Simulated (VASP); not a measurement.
HfO2 (fluorite) is relaxed at rising pressure, each step from the one before. Symmetry mostly holds the structure type, and other phases were not tried. The mesh is the same at every pressure.

Input:

HfO$_{2}$ has the cubic space group Fm-3m (No. 225), the fluorite structure, Pearson symbol cF12. Cell: a = b = c = 5.019 Å, α = β = γ = 90.00°. Hf on 4a is coordinated by 8 O at 2.173 Å (cubic). O on 8c is coordinated by 4 Hf at 2.173 Å (tetrahedral). (Neighbours: up to the widest gap in distance over summed covalent radii, below 1.35, at either atom; cation-cation and far metal-metal contacts left out.)
(The calculation used a cell of 3 atoms; values per cell refer to that cell.)

Method: PBEsol GGA, VASP's PBE PAW potentials (set 64) (plane waves; VASP 6.6.1). Numerical set-up: 620 eV cut-off, 8×8×8 Γ-centred mesh, Gaussian smearing of 0.050 eV, potentials Hf_pv O.

Unless said otherwise, spin-orbit coupling is left out, though it shifts the bands of the heavy elements here.

| P (GPa) | V (Å³/atom) | H − H(0) (eV/atom) | space group | gap on the mesh (eV) | k-mesh |
|---|---|---|---|---|---|
| 0 | 10.53 | 0.000 | Fm-3m | 3.75 | 8×8×8 |
| 5 | 10.35 | 0.326 | Fm-3m | 3.80 | 8×8×8 |
| 10 | 10.18 | 0.647 | Fm-3m | 3.84 | 8×8×8 |
| 20 | 9.89 | 1.274 | Fm-3m | 3.91 | 8×8×8 |
| 30 | 9.63 | 1.883 | Fm-3m | 3.98 | 8×8×8 |
| 45 | 9.29 | 2.769 | Fm-3m | 4.07 | 8×8×8 |

Pressures at which the relaxation failed are left out.

The compound is HfO2 in the fluorite structure, the high-temperature cubic form, which is unstable at 0 K; the monoclinic form is the stable one at ambient pressure, and denser orthorhombic forms take over under pressure.
